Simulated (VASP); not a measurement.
Calculation: PBE GGA, VASP's PBE PAW potentials (set 64) (plane waves; VASP 6.6.1).

A VASP calculation is set up with these files.

**POSCAR**
```
PbTe
4.641290
  0.0035355117   0.7071023488   0.7071023488
  0.7071023488   0.0035355117   0.7071023488
  0.7106378606   0.7106378606   0.0000000000
Te Pb
1 1
direct
  0.5000000000   0.5000000000   0.5000000000
  0.0000000000   0.0000000000   0.0000000000
```

**INCAR**
```
SYSTEM  =  PbTe
PREC  =  Accurate; ENCUT  =  480; LREAL  =  .FALSE.
LASPH  =  .TRUE.
EDIFF  =  1E-7; NELM  =  100; ALGO  =  Normal
LMAXMIX  =  4
ISMEAR  =  0; SIGMA  =  0.05
GGA  =  PE
ISIF  =  2
LWAVE  =  .FALSE.; LCHARG  =  .FALSE.
```

### KPOINTS
```
Automatic mesh
0
Gamma
6 6 6
0 0 0
```

POTCAR, in this order: Te Pb_d (PBE.64 set). Program: vasp_std.

Output of the run:

OSZICAR:
```
       N       E                     dE             d eps       ncg     rms          rms(c)
DAV:   1     0.146571447616E+03    0.14657E+03   -0.87577E+03  1288   0.127E+03
DAV:   2     0.312593929613E+01   -0.14345E+03   -0.14097E+03  1354   0.325E+02
DAV:   3    -0.739608680546E+01   -0.10522E+02   -0.10440E+02  1726   0.958E+01
DAV:   4    -0.765798005805E+01   -0.26189E+00   -0.26181E+00  1524   0.186E+01
DAV:   5    -0.766712877461E+01   -0.91487E-02   -0.91486E-02  1766   0.297E+00    0.303E+00
DAV:   6    -0.752509792517E+01    0.14203E+00   -0.34694E-01  1616   0.456E+00    0.187E+00
DAV:   7    -0.752159037620E+01    0.35075E-02   -0.98773E-02  1614   0.173E+00    0.918E-01
DAV:   8    -0.752368280259E+01   -0.20924E-02   -0.10660E-02  1342   0.121E+00    0.139E-01
DAV:   9    -0.752360451601E+01    0.78287E-04   -0.12958E-03  1912   0.399E-01    0.560E-02
DAV:  10    -0.752366243378E+01   -0.57918E-04   -0.14842E-04  1336   0.907E-02    0.240E-02
DAV:  11    -0.752367112127E+01   -0.86875E-05   -0.28916E-05  1494   0.452E-02    0.866E-03
DAV:  12    -0.752367136198E+01   -0.24070E-06   -0.19891E-06  1702   0.157E-02    0.725E-03
DAV:  13    -0.752367114171E+01    0.22027E-06   -0.21814E-07  1368   0.339E-03    0.213E-03
DAV:  14    -0.752367111717E+01    0.24537E-07   -0.28464E-07  1136   0.570E-03
   1 F= -.75236711E+01 E0= -.75236711E+01  d E =-.370951E-12
```

OUTCAR:
```
------------------------ aborting loop because EDIFF is reached ----------------------------------------
  FORCE on cell =-STRESS in cart. coord.  units (eV):
  Direction    XX          YY          ZZ          XY          YZ          ZX
  --------------------------------------------------------------------------------------
  Total        0.0352319      0.0352319      0.0344223     -0.0622823      0.0000000      0.0000000
  in kB        0.7984809      0.7984809      0.7801318     -1.4115407      0.0000000      0.0000000
  external PRESSURE =       0.7923645 kB  Pullay stress =       0.0000000 kB
  volume of cell :       70.69
      direct lattice vectors                 reciprocal lattice vectors
     0.016409335  3.281867061  3.281867061    -0.153117891  0.153117891  0.152352302
     3.281867061  0.016409335  3.281867061     0.153117891 -0.153117891  0.152352302
     3.298276396  3.298276396  0.000000000     0.151594330  0.151594330 -0.152352302
  FREE ENERGIE OF THE ION-ELECTRON SYSTEM (eV)
  ---------------------------------------------------
  free  energy   TOTEN  =        -7.5236711172 eV

  energy  without entropy=       -7.5236711172  energy(sigma->0) =       -7.52367112
```
(Selected blocks of OUTCAR.)

The compound is PbTe in the rock salt structure. This cell was strained or had an atom moved on purpose.
